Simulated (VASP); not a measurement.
Given:

```
CELL_PARAMETERS angstrom
      4.38481     0.00000     0.00000
      0.00000     4.38481     0.00000
      0.00000     0.00000     4.38481
ATOMIC_POSITIONS crystal
  Co 0.85446 0.64554 0.35446
  Co 0.35446 0.85446 0.64554
  Co 0.14554 0.14554 0.14554
  Co 0.64554 0.35446 0.85446
  Si 0.15668 0.34332 0.65668
  Si 0.65668 0.15668 0.34332
  Si 0.84332 0.84332 0.84332
  Si 0.34332 0.65668 0.15668
```

Computed with PBEsol GGA, VASP's PBE PAW potentials (set 64) (plane waves; VASP). Numerical set-up: 480 eV cut-off, 10×10×10 Γ-centred mesh, first-order Methfessel-Paxton smearing of 0.10 eV, potentials Co Si.

Each row applies one change to this cell, which was relaxed at other settings and keeps the small stress of the first row; at a fixed cut-off the stress holds a Pulay part, so it need not integrate to ΔE exactly. Stress is in GPa, positive when the cell is compressed.

| change | ΔE (meV/atom) | σxx | σyy | σzz | largest shear component, with its sign (GPa) | largest force (eV/Å) |
|---|---|---|---|---|---|---|
| none | 0.0 | 0.34 | 0.34 | 0.34 | 0.00 | 0.018 |
| biaxial strain of +0.5 % in the xy plane with the ions relaxed | 0.7 | -2.46 | -2.46 | -1.25 | 0.00 | 0.003 |
| biaxial strain of -0.5 % in the xy plane with the ions relaxed | 1.2 | 3.24 | 3.24 | 1.94 | 0.00 | 0.001 |
| biaxial strain of +1.0 % in the xy plane with the ions relaxed | 3.2 | -5.07 | -5.06 | -2.75 | 0.00 | 0.005 |
| biaxial strain of -1.0 % in the xy plane with the ions relaxed | 4.3 | 6.35 | 6.36 | 3.66 | 0.00 | 0.003 |
| biaxial strain of +1.5 % in the xy plane with the ions relaxed | 7.3 | -7.49 | -7.47 | -4.15 | 0.00 | 0.003 |
| biaxial strain of -1.5 % in the xy plane with the ions relaxed | 9.5 | 9.66 | 9.68 | 5.46 | 0.00 | 0.002 |
| biaxial strain of +2.0 % in the xy plane with the ions relaxed | [?] | [?] | [?] | [?] | [?] | [?] |
| biaxial strain of -2.0 % in the xy plane with the ions relaxed | 16.9 | 13.15 | 13.20 | 7.35 | 0.00 | 0.004 |
| biaxial strain of +2.5 % in the xy plane with the ions relaxed | 20.4 | -11.92 | -11.87 | -6.76 | 0.00 | 0.005 |
| biaxial strain of -2.5 % in the xy plane with the ions relaxed | 26.5 | 16.85 | 16.93 | 9.34 | 0.00 | 0.003 |
| biaxial strain of +3.0 % in the xy plane with the ions relaxed | 29.1 | -13.86 | -13.80 | -7.94 | 0.00 | 0.002 |
| biaxial strain of -3.0 % in the xy plane with the ions relaxed | [?] | [?] | [?] | [?] | [?] | [?] |

### Question
Some entries are withheld; supply them.

### Answer

- biaxial strain of -3.0 % in the xy plane with the ions relaxed, ΔE (meV/atom): 38.6
- biaxial strain of -3.0 % in the xy plane with the ions relaxed, σxx: 20.75
- biaxial strain of -3.0 % in the xy plane with the ions relaxed, σyy: 20.86
- biaxial strain of -3.0 % in the xy plane with the ions relaxed, σzz: 11.40
- biaxial strain of -3.0 % in the xy plane with the ions relaxed, largest shear component, with its sign (GPa): 0.00
- biaxial strain of -3.0 % in the xy plane with the ions relaxed, largest force (eV/Å): 0.004
- biaxial strain of +2.0 % in the xy plane with the ions relaxed, ΔE (meV/atom): 13.1
- biaxial strain of +2.0 % in the xy plane with the ions relaxed, σxx: -9.78
- biaxial strain of +2.0 % in the xy plane with the ions relaxed, σyy: -9.75
- biaxial strain of +2.0 % in the xy plane with the ions relaxed, σzz: -5.48
- biaxial strain of +2.0 % in the xy plane with the ions relaxed, largest shear component, with its sign (GPa): 0.00
- biaxial strain of +2.0 % in the xy plane with the ions relaxed, largest force (eV/Å): 0.004

Failed runs are left out, and for metals the shear rows, which the mesh's noise covers.

The compound is CoSi in the B20 structure. The run is not spin-polarised, so no magnetic state was tried.
